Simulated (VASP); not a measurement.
Consider the following.

```
CELL_PARAMETERS angstrom
      0.00000     3.03535     3.03535
      3.03535     0.00000     3.03535
      3.03535     3.03535     0.00000
ATOMIC_POSITIONS crystal
  Cu 0.98353 0.98353 0.01647
  I  0.25000 0.25000 0.25000
```

All values below come from PBE GGA, VASP's PBE PAW potentials (set 64) (plane waves; VASP). Numerical set-up: 480 eV cut-off, 8×8×8 Γ-centred mesh, Gaussian smearing of 0.050 eV, potentials Cu I.

Task: Give the force on each atom (eV/Å).

Result: 
```
atom     Fx     Fy      Fz
----  -----  -----  ------
Cu1   0.000  0.000   0.242
I2    0.000  0.000  -0.242
```

Task: Give the stress tensor in GPa (positive for a compressed cell).

Result: 
```
 0.36  -0.92   0.00
-0.92   0.36   0.00
 0.00   0.00   0.25
```
The pressure is its mean diagonal, 0.32 GPa.

The compound is CuI in the zinc blende structure. This cell was strained or had an atom moved on purpose.
